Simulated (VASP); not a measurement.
These are PBE GGA, VASP's PBE PAW potentials (set 64) (plane waves; VASP) values and carry that method's errors.

Input for VASP

### POSCAR
```
CdF2(111) slab
1
    3.8811511408     0.0000000000     0.0000000000
   -1.9405755704     3.3611746513     0.0000000000
    0.0000000000     0.0000000000    31.1196182076
F Cd
10 5
Direct
  0.0000000000   0.0000000000   0.2707374299
  0.6666670000   0.3333330000   0.3727182125
  0.3333330000   0.6666670000   0.3217343638
  0.3333330000   0.6666670000   0.4745248833
  0.0000000000   0.0000000000   0.4235829129
  0.0000000000   0.0000000000   0.5764170871
  0.6666670000   0.3333330000   0.5254751167
  0.6666670000   0.3333330000   0.6782656362
  0.3333330000   0.6666670000   0.6272817875
  0.0000000000   0.0000000000   0.7292625701
  0.6666670000   0.3333330000   0.2964007424
  0.3333330000   0.6666670000   0.3981885792
  0.0000000000   0.0000000000   0.5000000000
  0.6666670000   0.3333330000   0.6018114208
  0.3333330000   0.6666670000   0.7035992576
```

KPOINTS:
```
Automatic mesh
0
Gamma
6 6 1
0 0 0
```

### INCAR
```
SYSTEM = CdF2(111) slab
PREC = Normal
ENCUT = 450
EDIFF = 1E-6
NELM = 100
ALGO = Normal
LREAL = .FALSE.
LASPH = .TRUE.
ISMEAR = 0
SIGMA = 0.05
GGA = PE
LMAXMIX = 4
LWAVE = .FALSE.
LCHARG = .FALSE.
NELMIN = 4
LDIPOL = .TRUE.
IDIPOL = 3
DIPOL = 0.5 0.5 0.5
LVHAR = .TRUE.
LORBIT = 11
```

POTCAR, in this order: F Cd (PBE.64 set). Program: vasp_std. Read from the step before: WAVECAR.

What VASP printed:

File OSZICAR:
```
       N       E                     dE             d eps       ncg     rms          rms(c)
DAV:   1    -0.540568806872E+02   -0.54057E+02   -0.44775E-05  1578   0.175E-01    0.783E-03
DAV:   2    -0.540568804949E+02    0.19226E-06   -0.36538E-05  1128   0.436E-02    0.986E-03
DAV:   3    -0.540568793167E+02    0.11782E-05   -0.23109E-06   916   0.114E-02    0.779E-03
DAV:   4    -0.540568769929E+02    0.23239E-05   -0.75482E-07   760   0.211E-02    0.724E-03
DAV:   5    -0.540568748959E+02    0.20970E-05   -0.31636E-06  1040   0.312E-02    0.604E-03
DAV:   6    -0.540568751791E+02   -0.28326E-06   -0.46436E-06  1120   0.118E-02
   1 F= -.54056875E+02 E0= -.54056875E+02  d E =-.663434E-17
```

OUTCAR:
```
------------------------ aborting loop because EDIFF is reached ----------------------------------------
  FORCE on cell =-STRESS in cart. coord.  units (eV):
  Direction    XX          YY          ZZ          XY          YZ          ZX
  --------------------------------------------------------------------------------------
  Total       -6.1841874     -6.1841844     -2.8688021      0.0000000      0.0000000      0.0000000
  in kB      -24.4066027    -24.4065906    -11.3220554      0.0000000      0.0000000      0.0000000
  external PRESSURE =     -20.0450829 kB  Pullay stress =       0.0000000 kB
  volume of cell :      405.96
      direct lattice vectors                 reciprocal lattice vectors
     3.881151141  0.000000000  0.000000000     0.257655516  0.148757518  0.000000000
    -1.940575570  3.361174651  0.000000000     0.000000000  0.297515037  0.000000000
     0.000000000  0.000000000 31.119618208     0.000000000  0.000000000  0.032134070
 POSITION                                       TOTAL-FORCE (eV/Angst)
 -----------------------------------------------------------------------------------
      0.00000      0.00000      8.42525         0.000000      0.000000     -0.022671
      1.94058      1.12039     11.59885        -0.000000     -0.000000      0.009644
     -0.00000      2.24078     10.01225         0.000000      0.000000      0.000994
     -0.00000      2.24078     14.76703         0.000000      0.000000      0.001080
      0.00000      0.00000     13.18174         0.000000      0.000000     -0.001746
      0.00000      0.00000     17.93788         0.000000     -0.000000      0.001746
      1.94058      1.12039     16.35259        -0.000000     -0.000000     -0.001080
      1.94058      1.12039     21.10737         0.000000     -0.000000     -0.000994
     -0.00000      2.24078     19.52077        -0.000000      0.000000     -0.009644
      0.00000      0.00000     22.69437         0.000000     -0.000000      0.022671
      1.94058      1.12039      9.22388         0.000000      0.000000     -0.019050
     -0.00000      2.24078     12.39148        -0.000000     -0.000000     -0.012355
      0.00000      0.00000     15.55981         0.000000      0.000000      0.000000
      1.94058      1.12039     18.72814        -0.000000      0.000000      0.012355
     -0.00000      2.24078     21.89574        -0.000000     -0.000000      0.019050
 -----------------------------------------------------------------------------------
    total drift:                                0.000000      0.000000      0.000000
  FREE ENERGIE OF THE ION-ELECTRON SYSTEM (eV)
  ---------------------------------------------------
  free  energy   TOTEN  =       -54.0568751791 eV

  energy  without entropy=      -54.0568751791  energy(sigma->0) =      -54.05687518

 total charge

# of ion       s       p       d       tot
------------------------------------------
    1        1.750   4.308   0.000   6.058
    2        1.753   4.335   0.000   6.087
    3        1.753   4.332   0.000   6.085
    4        1.753   4.334   0.000   6.087
    5        1.753   4.334   0.000   6.087
    6        1.753   4.334   0.000   6.087
    7        1.753   4.334   0.000   6.087
    8        1.753   4.332   0.000   6.085
    9        1.753   4.335   0.000   6.087
   10        1.750   4.308   0.000   6.058
   11        0.225   0.164   9.664  10.053
   12        0.222   0.176   9.678  10.076
   13        0.222   0.175   9.678  10.076
   14        0.222   0.176   9.678  10.076
   15        0.225   0.164   9.664  10.053
--------------------------------------------------
tot         18.639  44.138  48.363 111.141
```
(Selected blocks of OUTCAR.)

At this cut-off the stress carries a Pulay error, which pulls relaxed volumes low.

The cell is a thin slab with vacuum, built from CdF2 (fluorite): (111) face.
